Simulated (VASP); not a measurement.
# Screened Coulomb integrals of an active space by constrained RPA for 7 molecules with chlorine

PBE, constrained RPA for the effective Coulomb interaction, VASP 6.6.1. k mesh: 1 × 1 × 1. Cutoff, mesh and other numerical settings are chosen for each system.

| System | SMILES | Target states |
|---|---|---|
| InCl₃ | [Cl][In]([Cl])[Cl] | HOMO-2 to LUMO+1 |
| TlCl | [Cl][Tl] | HOMO-1 to LUMO+1 |
| BH₂SeCl | ClB[SeH] | HOMO and LUMO |
| BBrCl₂ | ClB(Cl)Br | HOMO and LUMO |
| AlBrCl₂ | [Cl][Al]([Cl])[Br] | HOMO and LUMO |
| GeBrCl | [Cl][Ge][Br] | HOMO and LUMO |
| BICl₂ | ClB(Cl)I | HOMO and LUMO |

Order these by screened Coulomb integral, mean over all pairs of target states, the largest first.

## Answer

| System | Screened Coulomb integral, mean over all pairs of target states (eV) | Bare Coulomb integral, mean over all pairs (eV) |
|---|---|---|
| BH₂SeCl | 6.44 | 8.96 |
| BBrCl₂ | 6.03 | 8.43 |
| TlCl | 5.73 | 8.76 |
| BICl₂ | 5.59 | 8.13 |
| GeBrCl | 5.53 | 8.13 |
| InCl₃ | 5.40 | 6.94 |
| AlBrCl₂ | 5.33 | 7.16 |

Limits: the molecule sits in a small periodic box, whose images bear on all the integrals, and no larger one was tried; noted for TlCl: bands 10 and 11 have equal energies; bands 12 and 13 have equal energies, and equal levels are mixed arbitrarily, so single integrals with them aren't fixed.

## Input for TlCl

INCAR.step1:
```
ENCUT = 350
PREC = Accurate
ISMEAR = -1
SIGMA = 0.02
LASPH = True
EDIFF = 1E-7
GGA = PE
ALGO = Normal
NELM = 150
LWAVE = True
LCHARG = False
```

INCAR.step2, as INCAR.step1 but for:
```
- ALGO = Normal
- NELM = 150
+ ALGO = Exact
+ NELM = 1
+ NBANDS = 131
+ LOPTICS = True
```

INCAR.step3:
```
ENCUT = 350
PREC = Accurate
ISMEAR = -1
SIGMA = 0.02
LASPH = True
GGA = PE
ALGO = CRPA
NBANDS = 132
ENCUTGW = 90
PRECFOCK = Fast
LOCALIZED_BASIS = BLOCH
LWAVE = False
LCHARG = False
NCRPA_BANDS = 10 11 12 13
NTARGET_STATES = 10 11 12 13
```

KPOINTS:
```
k-points
0
Gamma
  1 1 1
```

POSCAR:
```
TlCl
1.0
    5.0000000000      0.0000000000      0.0000000000
    0.0000000000      5.0000000000      0.0000000000
    0.0000000000      0.0000000000      7.4800000000
Cl Tl
1 1
Direct
    0.5000000000      0.5000000000      0.3339020100
    0.5000000000      0.5000000000      0.6660979900
```

Commands (each step's output is kept before the next begins):
```
cat potpaw_PBE.64/Cl_GW/POTCAR potpaw_PBE.64/Tl_d_GW/POTCAR > POTCAR
cp INCAR.step1 INCAR
mpirun -np 4 vasp_std > vasp.out
cp INCAR.step2 INCAR
mpirun -np 4 vasp_std > vasp.out
cp INCAR.step3 INCAR
mpirun -np 4 vasp_std > vasp.out
```

Run times: 7 timed runs behind this (inputs of 2 to 5 atoms) took 16 s to 22 min of wall time each (median 11 min), on 4 MPI ranks of AMD EPYC 9R45 (Zen 5) or Intel Xeon Platinum 8488C (Sapphire Rapids). The hosts were shared with other jobs.
